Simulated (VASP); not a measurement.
# KTaF3 (Pm-3m) in VASP: further runs

The runs below take KTaF3 through single point, relaxation of cell and atoms, with PBEsol.

All numbers are computed with VASP 6.6.1; they aren't measurements. Logs are shortened: lines on timing, memory, paths and dates and some standing lists are left out, and cuts for length are marked.

## 1. The cell of the first run

The structure is cubic, space group Pm-3m (No. 221). The conventional cell has a = 4.264 Å, b = 4.264 Å, c = 4.264 Å, α = 90.00°, β = 90.00°, γ = 90.00°. K (site symmetry m-3m) has 12 F at 3.02 Å and 8 Ta at 3.69 Å within 4.0 Å. Ta (site symmetry m-3m) has 6 F at 2.13 Å within 2.8 Å. F (site symmetry 4/mmm) has 2 Ta at 2.13 Å within 2.8 Å.

## 2. Single point, PBEsol

The input, INCAR:

```
ALGO     = Normal         # electronic algorithm
EDIFF    = 1E-6           # SCF threshold, eV
ENCUT    = 520            # plane-wave cutoff, eV
GGA      = PS             # functional
ISIF     = 2              # what is computed and relaxed
ISMEAR   = -1             # smearing method
LASPH    = T              # aspherical terms in the spheres
LCHARG   = F              # write CHGCAR
LREAL    = F              # projectors in reciprocal space
LWAVE    = F              # write WAVECAR
NBANDS   = 28             # bands
NELM     = 100            # most SCF steps
PREC     = Accurate       # precision mode
SIGMA    = 0.02           # smearing width, eV
```

The input, KPOINTS:

```
k-points
0
Gamma
  6 6 6
```

The input, POSCAR:

```
KTaF3
1.0
    4.2641414774      0.0000000000      0.0000000000
    0.0000000000      4.2641414774      0.0000000000
    0.0000000000      0.0000000000      4.2641414774
K Ta F
1 1 3
Direct
    0.0000000000      0.0000000000      0.0000000000
    0.5000000000      0.5000000000      0.5000000000
    0.5000000000      0.5000000000      0.0000000000
    0.5000000000      0.0000000000      0.5000000000
    0.0000000000      0.5000000000      0.5000000000
```

Potentials or basis: VASP PAW PBE potentials, release 64 (K_sv, Ta_pv, F).

Command:

```bash
cat potpaw_PBE.64/K_sv/POTCAR potpaw_PBE.64/Ta_pv/POTCAR potpaw_PBE.64/F/POTCAR > POTCAR
mpirun -np 1 vasp_std > vasp.out
```

OUTCAR:

```text
EDIFF = 1E-6
   ENCUT = 520
   GGA = PS
   ISIF = 2
   ISMEAR = -1
   LASPH = T
   LREAL = F
   NELM = 100
   PREC = Accurate

 ion  position               nearest neighbor table
   1  0.000  0.000  0.000-   2 3.69   2 3.69   2 3.69   2 3.69   2 3.69   2 3.69   2 3.69   2 3.69

   2  0.500  0.500  0.500-   3 2.13   4 2.13   5 2.13   3 2.13   4 2.13   5 2.13   1 3.69   1 3.69
                             1 3.69   1 3.69   1 3.69   1 3.69   1 3.69   1 3.69
   3  0.500  0.500  0.000-   2 2.13   2 2.13
   4  0.500  0.000  0.500-   2 2.13   2 2.13
   5  0.000  0.500  0.500-   2 2.13   2 2.13

  LATTYP: Found a simple cubic cell.
 ALAT       =     4.2641414774

  Lattice vectors:

 A1 = (   4.2641414774,   0.0000000000,   0.0000000000)
 A2 = (   0.0000000000,   4.2641414774,   0.0000000000)
 A3 = (   0.0000000000,   0.0000000000,   4.2641414774)

Analysis of symmetry for initial positions (statically):
=====================================================================
 Subroutine PRICEL returns:
 Original cell was already a primitive cell.

 Routine SETGRP: Setting up the symmetry group for a
 simple cubic supercell.

 Subroutine GETGRP returns: Found 48 space group operations
 (whereof 48 operations were pure point group operations)
 out of a pool of 48 trial point group operations.

The static configuration has the point symmetry O_h .

Analysis of symmetry for dynamics (positions and initial velocities):
=====================================================================
 Subroutine PRICEL returns:
 Original cell was already a primitive cell.

 Routine SETGRP: Setting up the symmetry group for a
 simple cubic supercell.

 Subroutine GETGRP returns: Found 48 space group operations
 (whereof 48 operations were pure point group operations)
 out of a pool of 48 trial point group operations.

The dynamic configuration has the point symmetry O_h .

 Subroutine INISYM returns: Found 48 space group operations
 (whereof 48 operations are pure point group operations),
 and found     1 'primitive' translations

----------------------------------------------------------------------------------------

                                     Primitive cell

  volume of cell :      77.5345

  direct lattice vectors                    reciprocal lattice vectors
     4.264141477  0.000000000  0.000000000     0.234513795  0.000000000  0.000000000
     0.000000000  4.264141477  0.000000000     0.000000000  0.234513795  0.000000000
     0.000000000  0.000000000  4.264141477     0.000000000  0.000000000  0.234513795

  length of vectors
     4.264141477  4.264141477  4.264141477     0.234513795  0.234513795  0.234513795

  position of ions in fractional coordinates (direct lattice)
     0.000000000  0.000000000  0.000000000
     0.500000000  0.500000000  0.500000000
     0.500000000  0.500000000  0.000000000
     0.500000000  0.000000000  0.500000000
     0.000000000  0.500000000  0.500000000

  ion indices of the primitive-cell ions
   primitive index   ion index
                 1           1
                 2           2
                 3           3
                 4           4
                 5           5

----------------------------------------------------------------------------------------

 KPOINTS: k-points

Automatic generation of k-mesh.
 Grid dimensions read from file:
 generate k-points for:    6    6    6

 Generating k-lattice:

  Cartesian coordinates                     Fractional coordinates (reciprocal lattice)
     0.039085632  0.000000000  0.000000000     0.166666667  0.000000000  0.000000000
     0.000000000  0.039085632  0.000000000     0.000000000  0.166666667  0.000000000
     0.000000000  0.000000000  0.039085632     0.000000000  0.000000000  0.166666667

  Length of vectors
     0.039085632  0.039085632  0.039085632

  Shift w.r.t. Gamma in fractional coordinates (k-lattice)
     0.000000000  0.000000000  0.000000000

 Subroutine IBZKPT returns following result:
 ===========================================

 Found     20 irreducible k-points:

 Following reciprocal coordinates:
            Coordinates               Weight
  0.000000  0.000000  0.000000      1.000000
  0.166667  0.000000  0.000000      6.000000
  0.333333  0.000000  0.000000      6.000000
  0.500000  0.000000  0.000000      3.000000
  0.166667  0.166667  0.000000     12.000000
  0.333333  0.166667  0.000000     24.000000
[... 12 lines left out ...]
  0.500000  0.500000  0.333333      6.000000
  0.500000  0.500000  0.500000      1.000000
   k-points           NKPTS =     20   k-points in BZ     NKDIM =     20   number of bands    NBANDS=     28
   number of dos      NEDOS =    301   number of ions     NIONS =      5
   total plane-waves  NPLWV =  32768
   dimension x,y,z NGX =    32 NGY =   32 NGZ =   32
   dimension x,y,z NGXF=    64 NGYF=   64 NGZF=   64
   ions per type =               1   1   3
   NGX,Y,Z   is equivalent  to a cutoff of  12.48, 12.48, 12.48 a.u.
   NGXF,Y,Z  is equivalent  to a cutoff of  24.95, 24.95, 24.95 a.u.
 SYSTEM =  unknown system
   PREC   = accura    normal or accurate (medium, high low for compatibility)
   ISTART =      0    job   : 0-new  1-cont  2-samecut
   ICHARG =      2    charge: 1-file 2-atom 10-const
   ISPIN  =      1    spin polarized calculation?
   LNONCOLLINEAR =      F non collinear calculations
   LSORBIT =      F    spin-orbit coupling
   LASPH  =      T    aspherical Exc in radial PAW
   ENCUT  =  520.0 eV  38.22 Ry    6.18 a.u.   7.93  7.93  7.93*2*pi/ulx,y,z
   NELM   =    100;   NELMIN=  2; NELMDL= -5     # of ELM steps
   EDIFF  = 0.1E-05   stopping-criterion for ELM
   LREAL  =      F    real-space projection
[... 7 lines left out ...]
   TEBEG  =    0.0;   TEEND  =   0.0 temperature during run
   PSTRESS=    0.0 pullay stress
   NELECT =      41.0000    total number of electrons
   NUPDOWN=      -1.0000    fix difference up-down
   EMIN   =  10.00;   EMAX   =-10.00  energy-range for DOS
   EFERMI =   0.00;   METHOD = LEGACY
   ISMEAR =    -1;   SIGMA  =   0.02  broadening in eV -4-tet -1-fermi 0-gaus
   EFERMI_NEDOS =   21; number of points for ismear=-14 and -15
   IALGO  =     38    algorithm
   IMIX   =      4    mixing-type and parameters
     AMIX     =   0.40;   BMIX     =  1.00
     AMIX_MAG =   1.60;   BMIX_MAG =  1.00
  volume/ion in A,a.u.               =      15.51       104.65
  Fermi-wavevector in a.u.,A,eV,Ry     =   1.323847  2.501708 23.845180  1.752571
  Thomas-Fermi vector in A             =   2.453425
   LORBIT       =      0    0 simple, 1 ext, 2 COOP (PROOUT), +10 PAW based schemes
   GGA     = PS    functional components
   LHFCALC =     F    Hartree Fock is set to
   AEXX    =    0.0000 exact exchange contribution
   IVDW    =     0    specifies the selected vdW correction
   LEPSILON=     F    determine dielectric tensor
   LRPA    =     F    only Hartree local field effects (RPA)
 non-spin polarized calculation
  energy-cutoff  :      520.00
  volume of cell :       77.53
 maximum number of plane-waves:      2176
 NGX is ok and might be reduce to    32
   NGX = 15   NGY = 15   NGZ = 15

 number of electron      40.9999955 magnetization

 Free energy of the ion-electron system (eV)
  ---------------------------------------------------
  ext. energy  EPLUGINS =         0.00000000
  ---------------------------------------------------
  free energy    TOTEN  =       -28.57599501 eV

  energy without entropy =      -28.55965824  energy(sigma->0) =      -28.56782663

 E-fermi :   5.0097     XC(G=0):  -9.9687

 val. band max:        5.0012649871   @ k =   0.3333   0.1667   0.1667
 cond. band min:       5.0119112706   @ k =   0.3333   0.3333   0.1667
 fundamental gap:      0.0106462835
 Fermi energy:         5.0097404015

 k-point     1 :       0.0000    0.0000    0.0000
  band No.  band energies     occupation
      1     -31.2055      2.00000
      2     -31.2055      2.00000
      3     -31.2055      2.00000
      4     -27.6656      2.00000
      5     -22.5784      2.00000
      6     -22.3221      2.00000
[... 20 lines left out ...]
     27       8.0123      0.00000
     28      10.6446      0.00000

 k-point     2 :       0.1667    0.0000    0.0000
  band No.  band energies     occupation
      1     -31.2373      2.00000
      2     -31.2051      2.00000
      3     -31.2051      2.00000
      4     -27.6623      2.00000
      5     -22.5420      2.00000
      6     -22.3205      2.00000
[... 20 lines left out ...]
     27       8.3220      0.00000
     28      10.3595      0.00000

 k-point     3 :       0.3333    0.0000    0.0000
  band No.  band energies     occupation
      1     -31.2993      2.00000
      2     -31.2042      2.00000
      3     -31.2042      2.00000
      4     -27.6556      2.00000
      5     -22.5147      2.00000
      6     -22.3192      2.00000
[... 20 lines left out ...]
     27       9.0698      0.00000
     28       9.8969      0.00000

 k-point     4 :       0.5000    0.0000    0.0000
  band No.  band energies     occupation
      1     -31.3296      2.00000
      2     -31.2037      2.00000
      3     -31.2037      2.00000
      4     -27.6524      2.00000
      5     -22.5110      2.00000
      6     -22.3182      2.00000
[... 454 lines left out ...]
     27       9.7893      0.00000
     28       9.9769      0.00000

 k-point    19 :       0.5000    0.5000    0.3333
  band No.  band energies     occupation
      1     -31.3254      2.00000
      2     -31.3254      2.00000
      3     -31.2949      2.00000
      4     -27.6417      2.00000
      5     -22.0528      2.00000
      6     -21.9323      2.00000
[... 20 lines left out ...]
     27       9.6994      0.00000
     28      10.0127      0.00000

 k-point    20 :       0.5000    0.5000    0.5000
  band No.  band energies     occupation
      1     -31.3250      2.00000
      2     -31.3250      2.00000
      3     -31.3250      2.00000
      4     -27.6402      2.00000
      5     -21.9313      2.00000
      6     -21.9313      2.00000
[... 20 lines left out ...]
     27      10.0232      0.00000
     28      10.0233      0.00000

------------------------ aborting loop because EDIFF is reached ----------------------------------------

  FORCE on cell =-STRESS in cart. coord.  units (eV):
  Direction    XX          YY          ZZ          XY          YZ          ZX
  --------------------------------------------------------------------------------------
  -------------------------------------------------------------------------------------
  Total        0.0065318      0.0065318      0.0065318      0.0000000      0.0000000      0.0000000
  in kB        0.1349730      0.1349730      0.1349730      0.0000000      0.0000000      0.0000000
  external PRESSURE =       0.1349730 kB  Pullay stress =       0.0000000 kB

 VOLUME and BASIS-vectors are now :
 -----------------------------------------------------------------------------
  energy-cutoff  :      520.00
  volume of cell :       77.53
      direct lattice vectors                 reciprocal lattice vectors
     4.264141477  0.000000000  0.000000000     0.234513795  0.000000000  0.000000000
     0.000000000  4.264141477  0.000000000     0.000000000  0.234513795  0.000000000
     0.000000000  0.000000000  4.264141477     0.000000000  0.000000000  0.234513795

 POSITION                                       TOTAL-FORCE (eV/Angst)
 -----------------------------------------------------------------------------------
      0.00000      0.00000      0.00000         0.000000      0.000000      0.000000
      2.13207      2.13207      2.13207         0.000000      0.000000      0.000000
      2.13207      2.13207      0.00000         0.000000      0.000000      0.000000
      2.13207      0.00000      2.13207         0.000000      0.000000      0.000000
      0.00000      2.13207      2.13207         0.000000      0.000000      0.000000
 -----------------------------------------------------------------------------------
    total drift:                                0.000000     -0.000000     -0.000000

  FREE ENERGIE OF THE ION-ELECTRON SYSTEM (eV)
  ---------------------------------------------------
  free  energy   TOTEN  =       -28.5759950144 eV

  energy  without entropy=      -28.5596582367  energy(sigma->0) =      -28.56782663
```

Wall time 13 s (1 thread of Intel Xeon 6975P-C (Granite Rapids), shared host); peak memory 0.19 GiB.

What came out:

| Property | Result |
| --- | --- |
| Free energy | -28.5760 eV |
| Pressure | 0.0 GPa |

Levels at points of the mesh, in eV from the Fermi level:
```tsv
k point	band 16	band 17	band 18	band 19	band 20	band 21	band 22	band 23	band 24	band 25
(0.00, 0.00, 0.00)	-8.43	-8.36	-8.36	-8.36	-1.48	-1.04	-1.04	-1.04	1.22	1.22
(0.50, 0.00, 0.00)	-8.86	-8.58	-8.44	-8.44	-0.86	0.10	0.10	0.66	1.43	1.62
(0.50, 0.50, 0.00)	-8.96	-8.62	-8.62	-7.96	0.06	0.06	0.77	1.16	3.77	3.77
(0.50, 0.50, 0.50)	-9.66	-7.95	-7.95	-7.95	0.99	0.99	0.99	2.67	2.67	2.67
```

Caveat: the PAW data sets were made with another functional, which shifts forces and pressure a little; spin-orbit coupling is left out, which moves the levels of the heavy elements; an odd number of electrons without spin polarisation forces a metal; a magnetic or distorted state may lie lower.

(Part 1 of 2 ends here.)
